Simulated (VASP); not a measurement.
**Lithium: structure and properties in VASP**

Aim: relax Lithium, then compute properties on the relaxed cell. The steps: first try, relaxing cell and atoms (PBEsol), second relaxation, single point with fields (PBEsol), bands along the symmetry lines (PBEsol), density of states (PBEsol), core-level energies (PBEsol), optical spectrum (PBEsol), volume scan with PBEsol, fit for PBEsol and band structure (PBEsol), changed input. The start is a cell from a database of measured crystal structures.

Main program and level: VASP 6.6.1; PBEsol; plane waves and PAW (Li_sv).

### Step 1. The starting structure

Before any relaxation, the start is as follows. Symmetry: Im-3m, No. 229, cubic system. The conventional cell has a = 3.509 Å, b = 3.509 Å, c = 3.509 Å, α = 90.00°, β = 90.00°, γ = 90.00°. Li has 8 Li at 3.04 Å nearest.

### Step 2. First try

This run is made with a changed input; what comes of it follows.

File INCAR:

```
SYSTEM = Li
PREC = Normal
ENCUT = 250
EDIFF = 1E-06
NELM = 96
ISMEAR = 1
SIGMA = 0.2
LREAL = .FALSE.
ALGO = Normal
GGA = PS
NBANDS = 7
LORBIT = 11
LWAVE = .FALSE.
LCHARG = .FALSE.
KPAR = 2
IBRION = 2
NSW = 30
ISIF = 3
EDIFFG = -0.01
```

File POSCAR:

```
Li
1.0
   -1.7546500000      1.7546500000      1.7546500000
    1.7546500000     -1.7546500000      1.7546500000
    1.7546500000      1.7546500000     -1.7546500000
Li
1
Direct
    0.0000000000      0.0000000000      0.0000000000
```

File KPOINTS:

```
Automatic mesh
0
Gamma
9 9 9
0 0 0
```

Potentials, in the order of the species: Li_sv (PBE family, release 64).

On the command line:

```bash
> mpirun -np 2 vasp_std
```

Output:

```text
[banner, memory and clock lines left out]
running    2 mpi-ranks, on    1 nodes
 distrk:  each k-point on    1 cores,    2 groups
 distr:  one band on    1 cores,    1 groups

 POSCAR found type information on POSCAR Li
 POSCAR found :  1 types and       1 ions
|                                                                             |
|               ----> ADVICE to this user running VASP <----                  |
|                                                                             |
|     You enforced a specific xc type in the INCAR file but a different       |
|     [... a line on the potential file left out ...]
|     I HOPE YOU KNOW WHAT YOU ARE DOING!                                     |
|                                                                             |

 LDA part: xc-table for (Slater+PW92), standard interpolation
 POSCAR, INCAR and KPOINTS ok, starting setup
 FFT: planning ... GRIDC
 FFT: planning ... GRID_SOFT
 FFT: planning ... GRID
 WAVECAR not read
 entering main loop
       N       E                     dE             d eps       ncg     rms          rms(c)
DAV:   1    -0.265879898102E+01   -0.26588E+01   -0.42036E+02   525   0.167E+02
DAV:   2    -0.354958216342E+01   -0.89078E+00   -0.85973E+00   721   0.247E+01
DAV:   3    -0.355321975870E+01   -0.36376E-02   -0.36377E-02   525   0.130E+00
DAV:   4    -0.355324686674E+01   -0.27108E-04   -0.27108E-04   665   0.109E-01
DAV:   5    -0.355324714999E+01   -0.28324E-06   -0.28328E-06   525   0.744E-03BRMIX: very serious problems
 the old and the new charge density differ
 old charge density:     3.00000 new    2.99996
BRMIX: very serious problems
 the old and the new charge density differ
 old charge density:     3.00000 new    2.99996
    0.229E+00
DAV:   6    -0.350119627349E+01    0.52051E-01   -0.11065E-02   532   0.698E-01    0.109E+00
DAV:   7    -0.350944987632E+01   -0.82536E-02   -0.13950E-02   490   0.803E-01    0.577E-02
DAV:   8    -0.350942405691E+01    0.25819E-04   -0.42397E-04   609   0.178E-01    0.254E-02
DAV:   9    -0.350940326556E+01    0.20791E-04   -0.11377E-05   574   0.220E-02    0.305E-03
DAV:  10    -0.350939752887E+01    0.57367E-05   -0.46954E-07   371   0.573E-03    0.185E-03
DAV:  11    -0.350939616259E+01    0.13663E-05   -0.90790E-08   273   0.242E-03    0.175E-03
DAV:  12    -0.350939609821E+01    0.64375E-07   -0.25772E-08   266   0.122E-03
   1 F= -.35093961E+01 E0= -.35086863E+01  d E =-.350940E+01
 curvature:   0.00 expect dE= 0.000E+00 dE for cont linesearch  0.000E+00
 trial: gam= 0.00000 g(F)=  0.251E-63 g(S)=  0.131E+00 ort = 0.000E+00 (trialstep = 0.100E+01)
 search vector abs. value=  0.131E+00
 bond charge predicted
       N       E                     dE             d eps       ncg     rms          rms(c)
DAV:   1    -0.367328729321E+01   -0.16389E+00   -0.57425E-01   490   0.487E+00BRMIX: very serious problems
 the old and the new charge density differ
 old charge density:     2.99996 new    3.00003
BRMIX: very serious problems
 the old and the new charge density differ
 old charge density:     2.99996 new    3.00003
    0.235E+00
DAV:   2    -0.362731768349E+01    0.45970E-01   -0.61473E-03   497   0.588E-01    0.121E+00
DAV:   3    -0.363028343715E+01   -0.29658E-02   -0.83294E-03   525   0.657E-01    0.430E-02
DAV:   4    -0.363043841651E+01   -0.15498E-03   -0.18559E-03   525   0.317E-01    0.126E-02
DAV:   5    -0.363038378739E+01    0.54629E-04   -0.29533E-05   532   0.395E-02    0.120E-02
DAV:   6    -0.363039306272E+01   -0.92753E-05   -0.22659E-06   546   0.107E-02    0.456E-03
DAV:   7    -0.363039418991E+01   -0.11272E-05   -0.16941E-07   266   0.307E-03    0.266E-03
DAV:   8    -0.363039501165E+01   -0.82174E-06   -0.17048E-07   266   0.316E-03
   2 F= -.36303950E+01 E0= -.36295609E+01  d E =-.120999E+00
[...]
3 F= -.37901590E+01 E0= -.37889770E+01  d E =-.280763E+00
[...]
4 F= -.37955493E+01 E0= -.37944992E+01  d E =-.286153E+00
[...]
5 F= -.38083737E+01 E0= -.38072734E+01  d E =-.298978E+00
 curvature:  -0.71 expect dE=-0.350E-03 dE for cont linesearch -0.350E-03
 ZBRENT: interpolating
 opt :   3.4562  next Energy=    -3.808805 (dE=-0.299E+00)
 bond charge predicted
       N       E                     dE             d eps       ncg     rms          rms(c)
DAV:   1    -0.380922441866E+01   -0.85145E-03   -0.11163E-02   602   0.688E-01    0.234E-01
DAV:   2    -0.380870660433E+01    0.51781E-03   -0.14036E-04   637   0.949E-02    0.128E-01
DAV:   3    -0.380882228608E+01   -0.11568E-03   -0.23863E-04   700   0.854E-02    0.391E-03
DAV:   4    -0.380882103809E+01    0.12480E-05   -0.93755E-06   511   0.225E-02    0.250E-03
DAV:   5    -0.380881819724E+01    0.28408E-05   -0.70977E-07   532   0.548E-03    0.223E-03
DAV:   6    -0.380881966424E+01   -0.14670E-05   -0.18125E-08   273   0.120E-03    0.212E-03
DAV:   7    -0.380881952176E+01    0.14248E-06   -0.70459E-09   245   0.534E-04
   6 F= -.38088195E+01 E0= -.38077077E+01  d E =-.299423E+00
 curvature:  -0.87 expect dE=-0.113E-05 dE for cont linesearch -0.113E-05
 trial: gam= 0.00000 g(F)=  0.458E-64 g(S)=  0.130E-05 ort =-0.413E-03 (trialstep = 0.149E+01)
 search vector abs. value=  0.130E-05
 reached required accuracy - stopping structural energy minimisation
```

It took 1.4 s on 2 MPI ranks of AMD EPYC 9R45, shared host; peak memory 0.14 GiB.

Lines that name or quote the potential files are left out of all logs, and their timing lines are given in words.

From OUTCAR (step 2):

```text
ion  position               nearest neighbor table
   1  0.000  0.000  0.000-

  LATTYP: Found a body centered cubic cell.
 ALAT       =     3.5093000000

 Subroutine GETGRP returns: Found 48 space group operations
 (whereof 48 operations were pure point group operations)

The static configuration has the point symmetry O_h .

 Found     35 irreducible k-points:

   k-points           NKPTS =     35   k-points in BZ     NKDIM =     35   number of bands    NBANDS=      7

   dimension x,y,z NGX =    12 NGY =   12 NGZ =   12
   dimension x,y,z NGXF=    24 NGYF=   24 NGZF=   24

   ENCUT  =  250.0 eV  18.37 Ry    4.29 a.u.   3.92  3.92  3.92*2*pi/ulx,y,z

   NELECT =       3.0000    total number of electrons

 k-points in reciprocal lattice and weights: Automatic mesh
   0.00000000  0.00000000  0.00000000       0.001
   0.11111111  0.00000000  0.00000000       0.016
   0.22222222  0.00000000  0.00000000       0.016
   0.33333333  0.00000000  0.00000000       0.016
   0.44444444  0.00000000  0.00000000       0.016
   0.11111111  0.11111111  0.00000000       0.033
   0.22222222  0.11111111  0.00000000       0.066
   0.33333333  0.11111111  0.00000000       0.066
   0.44444444  0.11111111  0.00000000       0.033
[...]
-0.44444444 -0.44444444  0.33333333       0.011
  -0.44444444  0.44444444  0.44444444       0.008

 average (electrostatic) potential at core
       1 -62.6438

 E-fermi :   2.3310

 k-point     1 :       0.0000    0.0000    0.0000
  band No.  band energies     occupation
      1     -43.3926      2.00000
      2      -1.4630      2.00000
      3      22.2430      0.00000
      4      22.2433      0.00000
      5      22.2441      0.00000
      6      28.1496      0.00000
      7      28.1527      0.00000

 k-point     2 :       0.1111    0.0000    0.0000
  band No.  band energies     occupation
      1     -43.3770      2.00000
      2      -1.0784      2.00000
      3      20.0912      0.00000
      4      20.8146      0.00000
      5      21.6330      0.00000
      6      25.4518      0.00000
      7      25.5210      0.00000

 k-point     3 :       0.2222    0.0000    0.0000
  band No.  band energies     occupation
      1     -43.3466      2.00000
      2      -0.4336      2.00000
      3      15.4207      0.00000
      4      18.7236      0.00000
      5      20.2314      0.00000
      6      22.9350      0.00000
      7      25.2429      0.00000

  Total        0.0029993      0.0029993      0.0029993     -0.0000000     -0.0000000      0.0000000
  in kB        0.3732837      0.3732837      0.3732837     -0.0000000     -0.0000000      0.0000000
  external PRESSURE =       0.3732837 kB  Pullay stress =       0.0000000 kB

  energy-cutoff  :      250.00
  volume of cell :       12.87
      direct lattice vectors                 reciprocal lattice vectors
    -1.476427307  1.476427307  1.476427307     0.000000000  0.338655346  0.338655346
     1.476427307 -1.476427307  1.476427307     0.338655346  0.000000000  0.338655346
     1.476427307  1.476427307 -1.476427307     0.338655346  0.338655346  0.000000000

 POSITION                                       TOTAL-FORCE (eV/Angst)
 -----------------------------------------------------------------------------------
      0.00000      0.00000      0.00000         0.000000     -0.000000      0.000000
 -----------------------------------------------------------------------------------
    total drift:                               -0.000000     -0.000000      0.000000

  FREE ENERGIE OF THE ION-ELECTRON SYSTEM (eV)
  ---------------------------------------------------
  free  energy   TOTEN  =        -3.8088195218 eV

  energy  without entropy=       -3.8054841063  energy(sigma->0) =       -3.80770772

 reached required accuracy - stopping structural energy minimisation

 total charge
# of ion       s       p       d       tot
------------------------------------------
    1        2.038   0.074   0.000   2.112

[... 3 further parts left out ...]
```

Convergence was reached, but on settings outside the sound range, so the numbers are no properties of the crystal.

The fault in the input: cell relaxed at a low cutoff (ENCUT = 250 and PREC = "Normal"). Relax cells at about 1.3 times the default cutoff with PREC = Accurate.

### Step 3. Relaxing cell and atoms (PBEsol)

Properties are meant for the cell that this level of theory prefers, so cell and atoms are relaxed first (ISIF = 3) until forces and stress are small; EDIFFG sets the threshold.

File INCAR:

```
SYSTEM = Li
PREC = Accurate
ENCUT = 650
EDIFF = 1E-06
NELM = 100
ISMEAR = 1
SIGMA = 0.2
LREAL = .FALSE.
ALGO = Normal
GGA = PS
NBANDS = 7
LORBIT = 11
LWAVE = .FALSE.
LCHARG = .FALSE.
KPAR = 2
IBRION = 2
NSW = 60
ISIF = 3
EDIFFG = -0.01
```

POSCAR is that of step 2.

KPOINTS is that of step 2.

On the command line:

```bash
> mpirun -np 2 vasp_std
```

Output:

```text
[banner, memory and clock lines left out]
running    2 mpi-ranks, on    1 nodes
 distrk:  each k-point on    1 cores,    2 groups
 distr:  one band on    1 cores,    1 groups

 POSCAR found type information on POSCAR Li
 POSCAR found :  1 types and       1 ions
 [... a notice as in an earlier step ...]

 LDA part: xc-table for (Slater+PW92), standard interpolation
 POSCAR, INCAR and KPOINTS ok, starting setup
 FFT: planning ... GRIDC
 FFT: planning ... GRID_SOFT
 FFT: planning ... GRID
 WAVECAR not read
 entering main loop
       N       E                     dE             d eps       ncg     rms          rms(c)
DAV:   1     0.192855992685E+00    0.19286E+00   -0.83489E+02   497   0.348E+02
DAV:   2    -0.192229135705E+01   -0.21151E+01   -0.20685E+01   714   0.431E+01
DAV:   3    -0.196852512643E+01   -0.46234E-01   -0.46211E-01   560   0.506E+00
DAV:   4    -0.196939214540E+01   -0.86702E-03   -0.86697E-03   665   0.626E-01
DAV:   5    -0.196939958717E+01   -0.74418E-05   -0.74418E-05   581   0.480E-02    0.401E-01
DAV:   6    -0.196770366907E+01    0.16959E-02   -0.57817E-04   721   0.126E-01    0.226E-01
DAV:   7    -0.196675250153E+01    0.95117E-03   -0.13089E-03   686   0.197E-01    0.267E-02
DAV:   8    -0.196676628826E+01   -0.13787E-04   -0.13845E-04   560   0.692E-02    0.203E-03
DAV:   9    -0.196676483977E+01    0.14485E-05   -0.13741E-06   665   0.102E-02    0.524E-04
DAV:  10    -0.196676413940E+01    0.70036E-06   -0.46689E-08   308   0.174E-03
   1 F= -.19667641E+01 E0= -.19660150E+01  d E =-.196676E+01
 curvature:   0.00 expect dE= 0.000E+00 dE for cont linesearch  0.000E+00
 trial: gam= 0.00000 g(F)=  0.495E-63 g(S)=  0.248E-02 ort = 0.000E+00 (trialstep = 0.100E+01)
 search vector abs. value=  0.248E-02
 bond charge predicted
       N       E                     dE             d eps       ncg     rms          rms(c)
DAV:   1    -0.196981865115E+01   -0.30538E-02   -0.28286E-02   588   0.123E+00    0.358E-01
DAV:   2    -0.196933178843E+01    0.48686E-03   -0.17839E-03   623   0.325E-01    0.220E-01
DAV:   3    -0.196896892753E+01    0.36286E-03   -0.77669E-04   826   0.140E-01    0.327E-02
DAV:   4    -0.196896094652E+01    0.79810E-05   -0.24447E-05   693   0.381E-02    0.431E-03
DAV:   5    -0.196896361586E+01   -0.26693E-05   -0.37896E-06   567   0.146E-02    0.627E-04
DAV:   6    -0.196896361045E+01    0.54162E-08   -0.10389E-07   266   0.334E-03
   2 F= -.19689636E+01 E0= -.19682073E+01  d E =-.219947E-02
[...]
3 F= -.19718670E+01 E0= -.19710971E+01  d E =-.510282E-02
 curvature:  -2.01 expect dE=-0.121E-03 dE for cont linesearch -0.121E-03
 ZBRENT: extrapolating
 opt :   4.0840  next Energy=    -1.971988 (dE=-0.522E-02)
 bond charge predicted
       N       E                     dE             d eps       ncg     rms          rms(c)
DAV:   1    -0.197238567336E+01   -0.51932E-03   -0.12160E-02   588   0.796E-01    0.234E-01
DAV:   2    -0.197213945144E+01    0.24622E-03   -0.39812E-04   602   0.193E-01    0.138E-01
DAV:   3    -0.197199694523E+01    0.14251E-03   -0.30510E-04   798   0.894E-02    0.132E-02
DAV:   4    -0.197199447075E+01    0.24745E-05   -0.71441E-06   504   0.247E-02    0.215E-03
DAV:   5    -0.197199602526E+01   -0.15545E-05   -0.13251E-06   441   0.950E-03    0.102E-03
DAV:   6    -0.197199578802E+01    0.23724E-06   -0.12482E-07   245   0.365E-03
   4 F= -.19719958E+01 E0= -.19712234E+01  d E =-.523165E-02
 curvature:  -2.01 expect dE=-0.281E-07 dE for cont linesearch -0.281E-07
 trial: gam= 0.00000 g(F)=  0.294E-63 g(S)=  0.140E-07 ort =-0.588E-05 (trialstep = 0.162E+01)
 search vector abs. value=  0.141E-07
 reached required accuracy - stopping structural energy minimisation
```

Run time: 4.8 s. Hardware: 2 MPI ranks; peak memory 0.23 GiB.

Parts of OUTCAR (step 3):

```text
The static configuration has the point symmetry O_h .

 Found     35 irreducible k-points:

   dimension x,y,z NGX =    28 NGY =   28 NGZ =   28
   dimension x,y,z NGXF=    56 NGYF=   56 NGZF=   56

   ENCUT  =  650.0 eV  47.77 Ry    6.91 a.u.   6.32  6.32  6.32*2*pi/ulx,y,z

   NELECT =       3.0000    total number of electrons

 E-fermi :   0.6591

 k-point     1 :       0.0000    0.0000    0.0000
  band No.  band energies     occupation
      1     -45.2137      2.00000
      2      -2.9135      2.00000
      3      15.4460      0.00000
      4      15.4460      0.00000
      5      15.4460      0.00000
      6      20.2032      0.00000
      7      20.2032      0.00000

 k-point     2 :       0.1111    0.0000    0.0000
  band No.  band energies     occupation
      1     -45.2113      2.00000
      2      -2.6796      2.00000
      3      13.8387      0.00000
      4      14.4384      0.00000
      5      15.0384      0.00000
      6      18.1751      0.00000
      7      18.2465      0.00000

  Total        0.0003107      0.0003107      0.0003107      0.0000000      0.0000000      0.0000000
  in kB        0.0249155      0.0249155      0.0249155      0.0000000      0.0000000      0.0000000
  external PRESSURE =       0.0249155 kB  Pullay stress =       0.0000000 kB

  energy-cutoff  :      650.00
  volume of cell :       19.98
      direct lattice vectors                 reciprocal lattice vectors
    -1.709410137  1.709410137  1.709410137     0.000000000  0.292498558  0.292498558
     1.709410137 -1.709410137  1.709410137     0.292498558  0.000000000  0.292498558
     1.709410137  1.709410137 -1.709410137     0.292498558  0.292498558  0.000000000

 POSITION                                       TOTAL-FORCE (eV/Angst)
 -----------------------------------------------------------------------------------
      0.00000     -0.00000      0.00000         0.000000     -0.000000      0.000000
 -----------------------------------------------------------------------------------
    total drift:                                0.000000     -0.000000      0.000000

  FREE ENERGIE OF THE ION-ELECTRON SYSTEM (eV)
  ---------------------------------------------------
  free  energy   TOTEN  =        -1.9719957880 eV

  energy  without entropy=       -1.9696785893  energy(sigma->0) =       -1.97122339

 total charge
# of ion       s       p       d       tot
------------------------------------------
    1        2.034   0.046   0.000   2.079

[... 6 parts as in an earlier step ...]

[... 5 further parts left out ...]
```

CONTCAR:

```
Li
   1.00000000000000
    -1.7094101365589995    1.7094101365589995    1.7094101365589995
     1.7094101365589995   -1.7094101365589995    1.7094101365589995
     1.7094101365589995    1.7094101365589995   -1.7094101365589995
  Li
     1
Direct
     0.0000000000000000    0.0000000000000000    0.0000000000000000
```

This run has no spin polarisation. Its electron count is odd, so without a moment it is a metal by construction. The k-mesh is coarse for a metal. The PAW data sets were made with PBE, which is usual practice but a small mismatch for other functionals. The run keeps the 48 symmetry operations of its start, so it cannot find a distortion of lower symmetry.

Relaxation path:

```
step  energy less that of the first step (eV)  largest force (eV/Å)  pressure (GPa)  volume (Å³)
   1                                   0.0000                0.0000           -0.97        21.61
   2                                  -0.0022                0.0000           -0.76        21.20
   3                                  -0.0051                0.0000           -0.16        20.22
   4                                  -0.0052                0.0000            0.00        19.98
```

```
conventional cell, symmetrised  before  after  change
                         a (Å)   3.509  3.419  -2.6 %
                         b (Å)   3.509  3.419  -2.6 %
                         c (Å)   3.509  3.419  -2.6 %
              volume (Å³/atom)   21.61  19.98  -7.5 %
```

Final coordinates:

```
Li
1.0
    -1.70941    1.70941    1.70941
     1.70941   -1.70941    1.70941
     1.70941    1.70941   -1.70941
Li
1
Direct
  0.00000 0.00000 0.00000
```

Numbers from this step:

```
electrons                       : 3
bands                           : 7
irreducible k-points            : 35
symmetry operations             : 48
free energy (TOTEN)             : -1.972 eV
energy at zero smearing         : -1.971 eV
Fermi energy                    : 0.6591 eV
pressure                        : 0.002492 GPa
metallic                        : yes
SCF cycles over all ionic steps : 28
```

It ends with forces that vanish by symmetry and a pressure of 0.00 GPa. The volume lies -7.5 % from that of the database's start, which holds the thermal and zero-point expansion of its experiment.

(Part 1 of 5 ends here.)

[Lines on the potential files, build, host, timing and source positions are cut from VASP's logs without a mark.]

[Logs are printed without paths, hosts, clocks, repeated set-up lines and the standing remarks that a program may print on its own settings, such as how far it seeks lower states.]

[Hosts, paths, dates, database ids (printed as entryN), source tags and the programs' standing remarks are cut or masked in the printed files.]

[A measured line is paired with the nearest computed mode of its activity, which favours agreement.]

[In band tables of VASP the shares of atoms and orbitals are scaled to a sum of 1 inside the atoms' spheres.]
